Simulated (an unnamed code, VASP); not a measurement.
# Ag (Ag wire along [110], 5 atoms a period): VASP beside the unnamed code, part 2 of 2

Wanted: the spread between two codes on one cell, functional and k mesh. Of the first pair: The structure shown is the start of the unnamed-code relaxation below; VASP solves that cell, so the two are compared at the walk's first step.

VASP 6.6.1 and the unnamed code.

So far: Starting point; the unnamed code: relaxation, PBE; VASP: single point, PBE, start cell, pair 1.

### Step 3. VASP: single point, PBE, start cell, pair 1 (continued)

Level of this step: PBE; plane waves and PAW (Ag) (VASP).

Numbers of over 12 decimals in the logs are rounded to 6 here.

Parts of OUTCAR (step 3):

```text
ion  position               nearest neighbor table
   1  0.500  0.696  0.000-   2 2.93   3 2.93   5 2.93   5 2.93   3 2.93
   2  0.500  0.434  0.000-   3 2.93   5 2.93   1 2.93   5 2.93   3 2.93   4 2.93   4 2.93
   3  0.311  0.565  0.500-   2 2.93   2 2.93   1 2.93   1 2.93
   4  0.689  0.304  0.500-   5 2.93   2 2.93   2 2.93
   5  0.689  0.565  0.500-   2 2.93   4 2.93   2 2.93   1 2.93   1 2.93

  LATTYP: Found a simple orthorhombic cell.
 ALAT       =     2.9344930000
 B/A-ratio  =     3.7314793390
 C/A-ratio  =     3.8173544800

 Subroutine GETGRP returns: Found  2 space group operations
 (whereof  2 operations were pure point group operations)

The static configuration has the point symmetry C_1h.

 Found     15 irreducible k-points:

   k-points           NKPTS =     15   k-points in BZ     NKDIM =     15   number of bands    NBANDS=     34

   dimension x,y,z NGX =    72 NGY =   80 NGZ =   20
   dimension x,y,z NGXF=   144 NGYF=  160 NGZF=   40

   ENCUT  =  400.0 eV  29.40 Ry    5.42 a.u.  17.86 18.27  4.79*2*pi/ulx,y,z

   NELECT =      55.0000    total number of electrons

 k-points in reciprocal lattice and weights: Automatic mesh
   0.00000000  0.00000000  0.00000000       0.036
   0.00000000  0.00000000  0.03571429       0.071
   0.00000000  0.00000000  0.07142857       0.071
   0.00000000  0.00000000  0.10714286       0.071
   0.00000000  0.00000000  0.14285714       0.071
   0.00000000  0.00000000  0.17857143       0.071
   0.00000000  0.00000000  0.21428571       0.071
   0.00000000  0.00000000  0.25000000       0.071
   0.00000000  0.00000000  0.28571429       0.071
[...]
0.00000000  0.00000000  0.46428571       0.071
   0.00000000  0.00000000  0.50000000       0.036

 average (electrostatic) potential at core
       1 -79.8627       2 -79.9610       3 -79.8418       4 -79.7304       5 -79.8920

 E-fermi :  -1.1401

 k-point     1 :       0.0000    0.0000    0.0000
  band No.  band energies     occupation
    ...
     25      -4.0452      2.00000
     26      -3.9590      2.00000
     27      -3.7206      2.00000
     28      -2.6806      2.00000
     29      -1.3489      1.96973
     30      -0.9484      0.04226
     31       0.0987      0.00000
     32       0.6975      0.00000
     33       1.6039      0.00000
     34       2.1359      0.00000

 k-point     2 :       0.0000    0.0000    0.0357
  band No.  band energies     occupation
    ...
     25      -4.0593      2.00000
     26      -3.9933      2.00000
     27      -3.6750      2.00000
     28      -2.6556      2.00000
     29      -1.3211      1.94780
     30      -0.9230      0.02565
     31       0.1379      0.00000
     32       0.7363      0.00000
     33       1.6384      0.00000
     34       2.1656      0.00000

 k-point     3 :       0.0000    0.0000    0.0714
  band No.  band energies     occupation
    ...
     25      -4.0952      2.00000
     26      -4.0594      2.00000
     27      -3.5715      2.00000
     28      -2.5827      2.00000
     29      -1.2395      1.75912
     30      -0.8475      0.00572
     31       0.2529      0.00000
     32       0.8503      0.00000
     33       1.7401      0.00000
     34       2.2542      0.00000

  Total       -2.5390519     -1.8555668     -4.2611832      0.6998313      0.0000000      0.0000000
  in kB      -11.3015860     -8.2593224    -18.9669731      3.1150225      0.0000000      0.0000000
  external PRESSURE =     -12.8426271 kB  Pullay stress =       0.0000000 kB

  energy-cutoff  :      400.00
  volume of cell :      359.95
      direct lattice vectors                 reciprocal lattice vectors
    10.950000000  0.000000000  0.000000000     0.091324201  0.000000000  0.000000000
     0.000000000 11.202000000  0.000000000     0.000000000  0.089269773  0.000000000
     0.000000000  0.000000000  2.934493000     0.000000000  0.000000000  0.340774369

 POSITION                                       TOTAL-FORCE (eV/Angst)
 -----------------------------------------------------------------------------------
      5.47500      7.80174      0.00000         0.056708     -0.375864      0.000000
      5.47500      4.86725      0.00000         0.105356      0.063900      0.000000
      3.40000      6.33449      1.46725         0.521048     -0.016757      0.000000
      7.55000      3.40000      1.46725        -0.266700      0.358156      0.000000
      7.55000      6.33449      1.46725        -0.416411     -0.029435      0.000000
 -----------------------------------------------------------------------------------
    total drift:                                0.000170      0.000054     -0.000454

  FREE ENERGIE OF THE ION-ELECTRON SYSTEM (eV)
  ---------------------------------------------------
  free  energy   TOTEN  =       -10.2298717028 eV

  energy  without entropy=      -10.2137967730  energy(sigma->0) =      -10.22183424

 total charge
# of ion       s       p       d       tot
------------------------------------------
    1        0.392   0.155   9.214   9.761
    2        0.389   0.199   9.192   9.781
    3        0.416   0.128   9.218   9.762
    4        0.419   0.105   9.226   9.750
    5        0.401   0.148   9.219   9.768
--------------------------------------------------
tot          2.017   0.736  46.069  48.823

[... 3 further parts left out ...]
```

### Step 4. Differences

Known differences besides the potentials themselves: the data sets hold 95 valence electrons in the unnamed code (on its default PAW (the set named soft_2) files) and 55 in VASP; the cutoff is 420 eV in the unnamed code and 400 eV in VASP. Total energies have different zeros and are not compared.

Forces (eV/Å; atoms numbered as in POSCAR):

| atom | unnamed code x, y, z | VASP x, y, z |
| --- | --- | --- |
| Ag1 | 0.057, -0.375, 0.000 | 0.057, -0.376, 0.000 |
| Ag2 | 0.105, 0.062, 0.000 | 0.105, 0.064, 0.000 |
| Ag3 | 0.518, -0.018, 0.000 | 0.521, -0.017, 0.000 |
| Ag4 | -0.267, 0.358, 0.000 | -0.267, 0.358, 0.000 |
| Ag5 | -0.413, -0.028, 0.000 | -0.416, -0.029, 0.000 |

The forces differ by 1.3 meV/Å r.m.s., which is 0.6 % of the r.m.s. force of 0.232 eV/Å (both taken over all components).

### Step 5. The unnamed code: relaxation, PBE

This run makes the geometry at which the two programs are then compared. The cell compared in this pair holds 343.20 Å³, against 359.95 Å³ for the pair before.

The structure compared here is the end of the unnamed-code relaxation.

This is the run of step 2 again, met here at its other cell.

### Step 6. VASP: single point, PBE, cell relaxed in part, pair 2

The same cell, functional, mesh and smearing now go to VASP, with its own data sets.

File INCAR:

```
SYSTEM = Ag
PREC = Accurate
ENCUT = 500
EDIFF = 1E-06
NELM = 120
ISMEAR = -1
SIGMA = 0.05
LREAL = .FALSE.
ALGO = Normal
GGA = PE
NBANDS = 34
LASPH = .TRUE.
LORBIT = 11
LWAVE = .FALSE.
LCHARG = .FALSE.
ISIF = 2
GGA_COMPAT = .FALSE.
KPAR = 2
```

File POSCAR:

```
Ag
1.0
   10.9500000000      0.0000000000      0.0000000000
    0.0000000000     11.2020000000      0.0000000000
    0.0000000000      0.0000000000      2.7979716471
Ag
5
Direct
    0.6158739943      0.7307422123      0.0000000000
    0.4329195174      0.4229870008      0.0000000000
    0.4090378405      0.6416253340      0.5000000000
    0.5833221540      0.2601182366      0.5000000000
    0.6483442107      0.5099595103      0.5000000000
```

File KPOINTS:

```
Automatic mesh
0
Gamma
1 1 28
0 0 0
```

PAW data sets: Ag (PBE family, release 64).

Launch:

```console
$ mpirun -np 2 vasp_std
```

What it wrote:

```text
[... set-up lines as in an earlier step ...]
 entering main loop
       N       E                     dE             d eps       ncg     rms          rms(c)
DAV:   1     0.320592811566E+03    0.32059E+03   -0.21909E+04  1020   0.125E+03
DAV:   2     0.650315331934E+01   -0.31409E+03   -0.29996E+03  1200   0.256E+02
DAV:   3    -0.109256744878E+02   -0.17429E+02   -0.17129E+02  1124   0.565E+01
DAV:   4    -0.112086037504E+02   -0.28293E+00   -0.28258E+00  1126   0.761E+00
[...]
DAV:  17    -0.104644914609E+02   -0.70568E-05   -0.61330E-07   668   0.209E-03    0.496E-04
DAV:  18    -0.104644938144E+02   -0.23535E-05   -0.31591E-07   702   0.118E-03    0.244E-04
DAV:  19    -0.104644943214E+02   -0.50694E-06   -0.94712E-08   666   0.653E-04
   1 F= -.10464494E+02 E0= -.10458598E+02  d E =-.117924E-01
```

From OUTCAR (step 6):

```text
  Total        0.0010699     -0.5269297     -0.0660889     -0.0001936      0.0000000      0.0000000
  in kB        0.0049947     -2.4598592     -0.3085218     -0.0009036      0.0000000      0.0000000
  external PRESSURE =      -0.9211288 kB  Pullay stress =       0.0000000 kB

 POSITION                                       TOTAL-FORCE (eV/Angst)
 -----------------------------------------------------------------------------------
      6.74382      8.18577      0.00000        -0.005854     -0.007780      0.000000
      4.74047      4.73830      0.00000         0.010812      0.001181      0.000000
      4.47896      7.18749      1.39899         0.008499     -0.001498      0.000000
      6.38738      2.91384      1.39899        -0.004807      0.008467      0.000000
      7.09937      5.71257      1.39899        -0.008649     -0.000371      0.000000
 -----------------------------------------------------------------------------------
    total drift:                               -0.000243     -0.000354     -0.000002

  FREE ENERGIE OF THE ION-ELECTRON SYSTEM (eV)
  ---------------------------------------------------
  free  energy   TOTEN  =       -10.4644943214 eV

  energy  without entropy=      -10.4527019558  energy(sigma->0) =      -10.45859814

[... 1 part as in an earlier step ...]

[... 2 further parts left out ...]
[key lines of the parts left out:]
E-fermi :  -1.1131
```

### Step 7. Comparison

What differs besides the data sets and the points named for the pairs above, as far as they apply: the data sets hold 95 valence electrons in the unnamed code (on its default PAW (the set named soft_2) files) and 55 in VASP; the cutoff is 420 eV in the unnamed code and 500 eV in VASP; the unnamed code's pressure holds a Pulay correction, VASP's none. Total energies have different zeros and are not compared.

The two programs side by side:

| quantity | unnamed code | VASP | difference |
| --- | --- | --- | --- |
| pressure (GPa) | -0.07 | -0.09 | +0.03 |

The largest component of a force difference here is 6 meV/Å.

### Step 8. Results

```json
{"r.m.s. force difference (single point, PBE, start cell, pair 1)": "0.57 % of the r.m.s. force", "difference in pressure (single point, PBE, cell relaxed in part, pair 2)": "0.025 GPa"}
```

What this shows: The r.m.s. force difference is 0.57 % of the r.m.s. force (single point, PBE, start cell, pair 1), within the 3 % picked in this series as the mark of a large difference. The data sets hold unlike numbers of valence electrons (95 in the unnamed code and 55 in VASP), so part of the differences may come from the potentials. How closely two codes agree says nothing of how well the functional describes the real material.

[Lines on the potential files, build, host, timing and source positions are cut from VASP's logs without a mark.]

[Logs are printed without paths, hosts, clocks, repeated set-up lines and the standing remarks that a program may print on its own settings, such as how far it seeks lower states.]

[Hosts, paths, dates, database ids (printed as entryN), source tags and the programs' standing remarks are cut or masked in the printed files.]

[VASP runs that did not converge can be left out without a line of their own.]
